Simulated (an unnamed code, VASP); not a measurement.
# SiRu15 (Ru(0001)-c(4x2)-Si surface alloy): VASP beside the unnamed code

Aim: how closely do two programs agree when they are given the same cell, functional and k mesh? Of the first pair: The structure shown is the start of the unnamed-code relaxation below; VASP solves that cell, so the two are compared at the walk's first step.

Method: plane waves, with VASP 6.6.1 beside it; PBE, in the unnamed code.

**1. Starting point**

The cell holds 16 atoms: 15 Ru and 1 Si. Cell: a = 5.400 Å, b = 4.677 Å, c = 23.715 Å, α = 90.0°, β = 90.0°, γ = 90.0°. Vacuum lies along c.

**2. The unnamed code: relaxation, PBE**

The unnamed code runs on its default PAW (the set named soft_2) files.

The two programs are compared at the cell with which this relaxation starts, whose forces are those of its first step.

The input, input.yaml:

```yaml
crystal:
  lattice:
    - [5.4, 0.0, 0.0]
    - [0.0, 4.6765371804, 0.0]
    - [0.0, 0.0, 23.7152]
  atoms:
    - { symbol: Ru, position: [0.0, 0.33333333, 0.3584199163] }
    - { symbol: Ru, position: [0.25, 0.83333333, 0.3584199163] }
    - { symbol: Ru, position: [0.5, 0.33333333, 0.3584199163] }
    - { symbol: Ru, position: [0.75, 0.83333333, 0.3584199163] }
    - { symbol: Ru, position: [0.0, 0.0, 0.4485899339] }
    - { symbol: Ru, position: [0.25, 0.5, 0.4485899339] }
    - { symbol: Ru, position: [0.5, 0.0, 0.4485899339] }
    - { symbol: Ru, position: [0.75, 0.5, 0.4485899339] }
    - { symbol: Ru, position: [0.0, 0.33333333, 0.5387599514] }
    - { symbol: Ru, position: [0.25, 0.83333333, 0.5387599514] }
    - { symbol: Ru, position: [0.5, 0.33333333, 0.5387599514] }
    - { symbol: Ru, position: [0.75, 0.83333333, 0.5387599514] }
    - { symbol: Ru, position: [0.0, 0.0, 0.628929969] }
    - { symbol: Ru, position: [0.25, 0.5, 0.628929969] }
    - { symbol: Ru, position: [0.5, 0.0, 0.628929969] }
    - { symbol: Si, position: [0.75, 0.5, 0.6415800837] }
kpoints:
  mp_grid: { grid: [5, 6, 1] }
hamiltonian:
  xc: pbe
scf:
  occupations: { method: fermi_dirac, width: 0.1 }
  convergence: { dr2_threshold: 1.0e-08 }
efield:
  axis: 3
  dipole_correction: true
  ramp_position: 0.97
  ramp_width: 0.06
relax:
  f_tol: 0.015
  max_steps: 90
  constraints: [{ sites: [0, 1, 2, 3, 4, 5, 6, 7] }]
output:
  write_potential: true
  write_density: true
  volumetric_format: npy
```

Run with:

```sh
$ dft run input.yaml --threads 4 --pin off --max-ram 6144MiB --backend cpu --events-out ev --progress --plain --runs-dir out
```

Numbers of over 12 decimals in the logs are rounded to 6 here.

Output:

```text
Engine: dft, aarch64-unknown-linux-gnu
Pseudopotentials: kind: paw
Pseudopotential: Ru, paw, valence charge 16, recommended cutoff 420 eV (normal), Ru.paw
Pseudopotential: Si, paw, valence charge 4, recommended cutoff 420 eV (normal), Si.paw
Functional definition: PBE
  parameter kappa = 0.804
  parameter beta = 0.066725
  exchange = pbe_x(kappa = kappa, mu = beta*pi^2/3)
  correlation = pbe_c(beta = beta)
Crystal: 16 atoms, lattice volume = 598.887 Å³
Basis set: ecut = 420 eV, 11671 PW (Γ), exchange–correlation on 80×64×320 points (8 copies of the dense FFT grid, shifted against one another)
Bands: 147, of which v1, the nominal top of the filled ones, is band 122 counted from 1 (121 counted from 0)
Symmetry: 2 space group operations
Space group: Pm (ITA 6), of the structure as read, at distance tolerance 8.4e-5 Å
k-points: 12 of 30 (time reversal used)
Non-local potential: Ru, projectors of the file, l = 0: 3, l = 1: 2, l = 2: 2, l = 3: 1
Non-local potential: Si, projectors of the file, l = 0: 2, l = 1: 2, l = 2: 2
PAW form: soft (Blöchl's): semilocal exchange-correlation on the pseudo side does not see the compensation charge
PAW one-centre angular grid: Ru, 590 points (default); XC on 64 Gauss nodes
PAW one-centre angular grid: Si, 110 points (default); XC on 64 Gauss nodes
Initial density: superposition of atomic densities (neutral atoms: chi_scale 0, normalization atom), corrected by the library's trained network
Initial wavefunctions: pseudopotential atomic-orbital guess
Functional: x = pbe(κ = 0.804, μ = 0.219515), c = pbe(β = 0.066725)
SCF iter   1: F=—  HF=-88809.454682 eV  |F-HF|=—  |Δ(HF+E_count)|=         —  Δρ=8.97e-3  dr2=1.91e0  ethr=1.77e-3  p=0.044 e·Å  D=1.33e-2 V/Å  ΔV_dip=-0.32 eV  dr2_dipole=1.09e-1  V_vac-E_F(+/−)=4.44/4.76 eV  ⟨swp⟩=7.8  Hψ=7317  notcnv=0  defer=1
efield: sawtooth ramp at fractional position 0.9700 (set: `efield.ramp_position`, or a place that a band, a saddle search or an elastic batch's reference lends), width 0.0600; the density the first Hamiltonian is built on has a dipole p = 0.044 e·Å; the dipole correction subtracts the counter field D = 1.33e-2 V/Å, which shifts the + side's vacuum level by -0.32 eV against the − side's; the planar-averaged density in the ramp window peaks in size at 1.1e-5 e/Å³
preconditioner: auto → LDOS  [metal: Δε(μ)=0.041 eV  Ē_g=4.414 eV  σ=0.100 eV  W_gap=0.10  n_scr=126 (ndim 8)  ℏωp=16.9 eV  f_vac=0.570  D(μ)=17.90/eV (n_scr^D=120)  β→1.0]
SCF iter   2: F=—  HF=-88809.426444 eV  |F-HF|=—  |Δ(HF+E_count)|=   2.82e-2  Δρ=3.48e-3  dr2=1.03e-1  ethr=7.84e-4  p=0.028 e·Å  D=8.38e-3 V/Å  ΔV_dip=-0.20 eV  dr2_dipole=1.01e-3  V_vac-E_F(+/−)=4.78/4.97 eV  ⟨swp⟩=1.9  Hψ=2081  notcnv=0  defer=1
SCF iter   3: F=—  HF=-88809.417520 eV  |F-HF|=—  |Δ(HF+E_count)|=   8.92e-3  Δρ=9.73e-4  dr2=8.20e-3  ethr=4.23e-5  p=0.035 e·Å  D=1.05e-2 V/Å  ΔV_dip=-0.25 eV  dr2_dipole=1.28e-5  V_vac-E_F(+/−)=4.79/5.03 eV  ⟨swp⟩=2.0  Hψ=2520  notcnv=0  defer=1
SCF iter   4: F=—  HF=-88809.416715 eV  |F-HF|=—  |Δ(HF+E_count)|=   8.05e-4  Δρ=2.29e-4  dr2=9.22e-4  ethr=3.36e-6  p=0.034 e·Å  D=1.03e-2 V/Å  ΔV_dip=-0.24 eV  dr2_dipole=5.84e-6  V_vac-E_F(+/−)=4.80/5.05 eV  ⟨swp⟩=2.0  Hψ=2543  notcnv=0  defer=1
SCF iter   5: F=—  HF=-88809.416620 eV  |F-HF|=—  |Δ(HF+E_count)|=   9.55e-5  Δρ=7.95e-5  dr2=1.35e-4  ethr=3.78e-7  p=0.035 e·Å  D=1.06e-2 V/Å  ΔV_dip=-0.25 eV  dr2_dipole=7.07e-6  V_vac-E_F(+/−)=4.81/5.06 eV  ⟨swp⟩=3.2  Hψ=3308  notcnv=0  defer=1
SCF iter   6: F=—  HF=-88809.416604 eV  |F-HF|=—  |Δ(HF+E_count)|=   1.54e-5  Δρ=3.60e-5  dr2=1.43e-5  ethr=5.55e-8  p=0.036 e·Å  D=1.08e-2 V/Å  ΔV_dip=-0.26 eV  dr2_dipole=1.10e-6  V_vac-E_F(+/−)=4.81/5.07 eV  ⟨swp⟩=2.0  Hψ=2521  notcnv=0  defer=1
SCF iter   7: F=—  HF=-88809.416656 eV  |F-HF|=—  |Δ(HF+E_count)|=   5.17e-5  Δρ=1.44e-5  dr2=2.85e-6  ethr=5.88e-9  p=0.036 e·Å  D=1.08e-2 V/Å  ΔV_dip=-0.26 eV  dr2_dipole=2.50e-8  V_vac-E_F(+/−)=4.82/5.07 eV  ⟨swp⟩=3.0  Hψ=3290  notcnv=0  defer=1
SCF iter   8: F=—  HF=-88809.416657 eV  |F-HF|=—  |Δ(HF+E_count)|=   1.44e-6  Δρ=6.47e-6  dr2=1.78e-7  ethr=1.17e-9  p=0.036 e·Å  D=1.09e-2 V/Å  ΔV_dip=-0.26 eV  dr2_dipole=4.77e-10  V_vac-E_F(+/−)=4.82/5.08 eV  ⟨swp⟩=2.5  Hψ=2792  notcnv=0  defer=1
SCF iter   9: F=—  HF=-88809.416659 eV  |F-HF|=—  |Δ(HF+E_count)|=   1.17e-6  Δρ=1.42e-6  dr2=2.65e-8  ethr=7.28e-11  p=0.036 e·Å  D=1.09e-2 V/Å  ΔV_dip=-0.26 eV  dr2_dipole=3.36e-10  V_vac-E_F(+/−)=4.82/5.08 eV  ⟨swp⟩=3.4  Hψ=3688  notcnv=0  defer=1
SCF iter  10: F=-88809.416659 eV  HF=-88809.416659 eV  |F-HF|=1.39e-8  |Δ(HF+E_count)|=   4.48e-8  Δρ=5.16e-7  dr2=2.63e-9  ethr=4.10e-12  p=0.036 e·Å  D=1.09e-2 V/Å  ΔV_dip=-0.26 eV  dr2_dipole=9.68e-11  V_vac-E_F(+/−)=4.82/5.08 eV  ⟨swp⟩=10.0  Hψ=12376  notcnv=0
SCF 1 converged in 10 iterations: F = -88809.416659 eV  dr2 = 2.63e-9
[...]
Work function:   Φ+ = 4.8162 eV   Φ− = 5.0828 eV
Levels:          The Fermi level and band energies are counted from a zero that moves with the ramp; work functions are not
--- Per-component energies (eV) ---
  E_band       = -5162.171476
  E_kinetic    = 7742.111721
  E_local      = -381323.712514  (includes V_loc(G=0)·N_el)
  E_nonlocal   = 5178.856125
  E_hartree    = 185095.885150
  E_xc         = -2902.390107
  E_vxc        = -3619.843478  (∫ρ·V_xc dr)
  E_paw        = -52426.535336  (= ΣΔE_a)
  E_vpaw       = -3332.195405  (= ΣTr[D̂ρ^β])
  E_aug_tail   = -0.002883  (compensation charges beyond the density's cutoff)
  E_efield     = 0.000209  (sawtooth field / dipole correction)
  E_vefield    = 0.849512  (∫n·V_field dr)
  E_ewald      = 149826.742436
  E_smearing   = -0.605632  (= −TS)
  E_closure    = 0.000000  (closes the sum)
  Σ components = -88809.650831   (vs F -88809.650831, Δ=0.00e0)
--- Forces (eV/Å), atoms counted from 1 ---
  atom   1  Ru    -0.08387734    -0.01710184     0.44306310
  atom   2  Ru     0.00000000    -0.10657378     0.67547259
  atom   3  Ru     0.08387734    -0.01710184     0.44306310
  atom   4  Ru     0.00000000     0.10989266     0.54111120
  atom   5  Ru     0.09915310    -0.08187673    -0.59317691
  atom   6  Ru     0.00000000     0.18641577    -0.60426776
  atom   7  Ru    -0.09915310    -0.08187673    -0.59317691
  atom   8  Ru     0.00000000     0.00551424    -0.31013890
  atom   9  Ru     0.00115660     0.00136579     0.00198582
  atom  10  Ru     0.00000000     0.00064978    -0.00304641
  atom  11  Ru    -0.00115660     0.00136579     0.00198582
  atom  12  Ru     0.00000000    -0.00357386    -0.00094846
  atom  13  Ru     0.00326613     0.00582612    -0.00470945
  atom  14  Ru     0.00000000    -0.00813560     0.00755429
  atom  15  Ru    -0.00326613     0.00582612    -0.00470945
  atom  16  Si     0.00000000    -0.00059690    -0.00001300
  max |Σ_I F_I| component: 4.87e-5 eV/Å
--- Band table (eV; the first three rows and the last of 12) ---
  k-point 0: bands = [... 118 lower, 5.0307, 5.0956, 5.1103, 5.2949, 5.4302, 5.5095, 5.5582, 5.7131, ... 21 higher]
  k-point 1: bands = [... 118 lower, 4.9085, 5.0230, 5.1753, 5.3102, 5.4153, 5.5526, 5.6569, 5.7017, ... 21 higher]
  k-point 2: bands = [... 118 lower, 5.0091, 5.1560, 5.2798, 5.4320, 5.4533, 5.5381, 5.5578, 5.7100, ... 21 higher]
  k-point 11: bands = [... 118 lower, 4.8062, 4.8644, 4.9820, 5.1452, 5.1553, 5.2877, 5.3605, 5.5729, ... 21 higher]
--- Relaxed structure (5 steps of the walk, 5 accepted, 0 SCFs on fresh bases) ---
  F+E_penalty+E_count = -88809.65083061 eV   max|allowed force component| = 8.136e-3 eV/Å
  atoms:
    - { symbol: Ru, position: [0.0, 0.33333333, 0.358420] }
    - { symbol: Ru, position: [0.25, 0.83333333, 0.358420] }
    - { symbol: Ru, position: [0.5, 0.33333333, 0.358420] }
    - { symbol: Ru, position: [0.750000, 0.83333333, 0.358420] }
    - { symbol: Ru, position: [0.0, 0.0, 0.4485899339] }
    - { symbol: Ru, position: [0.25, 0.5, 0.4485899339] }
    - { symbol: Ru, position: [0.5, 0.0, 0.4485899339] }
    - { symbol: Ru, position: [0.750000, 0.5, 0.4485899339] }
    - { symbol: Ru, position: [-0.0020491, 0.331014, 0.538845] }
    - { symbol: Ru, position: [0.25, 0.833556, 0.540191] }
    - { symbol: Ru, position: [0.502049, 0.331014, 0.538845] }
    - { symbol: Ru, position: [0.750000, 0.833547, 0.538128] }
    - { symbol: Ru, position: [-0.00401972, 0.000126669, 0.628560] }
    - { symbol: Ru, position: [0.25, 0.500460, 0.627784] }
    - { symbol: Ru, position: [0.504020, 0.000126669, 0.628560] }
    - { symbol: Si, position: [0.750000, 0.502609, 0.627997] }
```

The job ended after 3.2 min (4 threads of Arm Neoverse V1, shared host; peak memory 2.1 GiB).

(Part 1 of 2 ends here.)

[Lines on the potential files, build, host, timing and source positions are cut from VASP's logs without a mark.]

[Logs are printed without paths, hosts, clocks, repeated set-up lines and the standing remarks that a program may print on its own settings, such as how far it seeks lower states.]

[Hosts, paths, dates, database ids (printed as entryN), source tags and the programs' standing remarks are cut or masked in the printed files.]

[VASP runs that did not converge can be left out without a line of their own.]
